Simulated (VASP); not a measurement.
VASP runs on CaCd2P2 share one base input (PBE GGA, plane waves, VASP's PBE PAW potentials (set 64)) and change the settings named in each case.

POSCAR:
```
CaCd2P2
1
    4.2923100000     0.0000000000     0.0000000000
   -2.1461550000     3.7172500000     0.0000000000
    0.0000000000     0.0000000000    26.1620000000
Ca Cd P
2 4 4
Direct
  0.0000000000   0.0000000000   0.3651590000
  0.0000000000   0.0000000000   0.6348410000
  0.3333330000   0.6666670000   0.2675640000
  0.6666670000   0.3333330000   0.4627550000
  0.3333330000   0.6666670000   0.5372490000
  0.6666670000   0.3333330000   0.7324360000
  0.6666670000   0.3333330000   0.3002940000
  0.3333330000   0.6666670000   0.4300240000
  0.6666670000   0.3333330000   0.5699760000
  0.3333330000   0.6666670000   0.6997100000
```

KPOINTS:
```
Regular mesh
0
Gamma
  5 5 1
0 0 0
```

INCAR:
```
! general
SYSTEM  = CaCd2P2
PREC    = Accurate
ENCUT   = 300
LREAL   = .False.
LASPH   = .True.

! electronic loop
EDIFF   = 1E-6
NELM    = 100
ALGO    = Normal
LMAXMIX = 4

! smearing
ISMEAR  = 0
SIGMA   = 0.2

! functional
GGA     = PE

! ions
ISIF    = 2

! output
LWAVE   = .False.
LCHARG  = .False.
```

POTCAR, in this order: Ca_sv Cd P (PBE.64 set). Program: vasp_std.

```csv
change,E(σ→0) (eV/atom),−TS (eV)
base run,-3.3148,-0.0005
GGA = PS,-3.6586,-0.0008
"GGA_COMPAT = .FALSE., LNONCOLLINEAR = .TRUE., LSORBIT = .TRUE., MAGMOM = 0.0 0.0 0.0 0.0 0.0 0.0 0.0 0.0 0.0 0.0 0.0 0.0 0.0 0.0 0.0 0.0 0.0 0.0 0.0 0.0 0.0 0.0 0.0 0.0 0.0 0.0 0.0 0.0 0.0 0.0, program vasp_ncl",-3.3271,-0.0005
KPOINTS 3×3×1 Γ-centred mesh,-3.2631,(withheld)
```

Question: Fill in the missing entries.

Answer: 
- KPOINTS 3×3×1 Γ-centred mesh, −TS (eV): -0.0016

Energies of different potentials or functionals have different zeros.  The cell holds a wide vacuum, so values per volume refer to the whole cell.

Left out are runs that ran out of time, are held back, or changed the cell or the kind of run, fixed moments of cells without a moment, rows past the twelfth, gaps on odd meshes, pressures of charged cells and columns that move by less than the noise.

The cell is a sheet or thin cut with vacuum, built from a database entry that may be metastable or hypothetical.
